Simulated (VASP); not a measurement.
An input for Quantum ESPRESSO's pw.x (written as the equivalent of a VASP run, and not itself run):

```
&CONTROL
  calculation = 'scf'
  pseudo_dir = './pseudo'
  outdir = './out'
  tprnfor = .true.
  tstress = .true.
/
&SYSTEM
  ibrav = 0
  nat = 2
  ntyp = 2
  ecutwfc = 96
  occupations = 'smearing'
  smearing = 'methfessel-paxton'
  degauss = 0.00735
  input_dft = 'pbe'
/
&ELECTRONS
  conv_thr = 7.3e-09
  electron_maxstep = 100
/
ATOMIC_SPECIES
  Ga 69.723 Ga.upf
  Co 58.933 Co.upf
CELL_PARAMETERS angstrom
     2.8789744    0.0000000   -0.0000000
    -0.0000000    2.8789744   -0.0000000
     0.0000000   -0.0000000    2.8789744
ATOMIC_POSITIONS crystal
  Ga   0.5000000  0.5000000  0.4826327
  Co   0.0000000  0.0000000  0.0000000
K_POINTS automatic
  12 12 12 0 0 0
```

### Question
Translate this input to VASP (INCAR, KPOINTS, POSCAR, choice of POTCAR).

### Answer
Several could match; the one computed here: 
INCAR:
```
! general
SYSTEM  = CoGa
PREC    = Accurate
ENCUT   = 480
LREAL   = .FALSE.
LASPH   = .TRUE.

! electronic loop
EDIFF   = 1E-7
NELM    = 100
ALGO    = Normal
LMAXMIX = 4

! smearing
ISMEAR  = 1
SIGMA   = 0.1

! functional
GGA     = PE

! ions
ISIF    = 2

! output
LWAVE   = .FALSE.
LCHARG  = .FALSE.
```

### KPOINTS
```
Automatic mesh
0
Gamma
12 12 12
0 0 0
```

### POSCAR
```
CoGa
1
    2.8789744464     0.0000000000    -0.0000000000
   -0.0000000000     2.8789744464    -0.0000000000
    0.0000000000    -0.0000000000     2.8789744464
Ga Co
1 1
Direct
  0.5000000000   0.5000000000   0.4826327045
  0.0000000000   0.0000000000   0.0000000000
```

POTCAR, in this order: Ga_d Co (PBE.64 set). Program: vasp_std.

Limits of the translation: the potentials are each code's own (VASP's PAW set, PseudoDojo norm-conserving files in pw.x), so ENCUT and ecutwfc are chosen apart and not converted; conv_thr bounds pw.x's estimated SCF error, while EDIFF bounds the energy change between steps.

The compound is CoGa in the CsCl type structure. This cell was strained or had an atom moved on purpose.
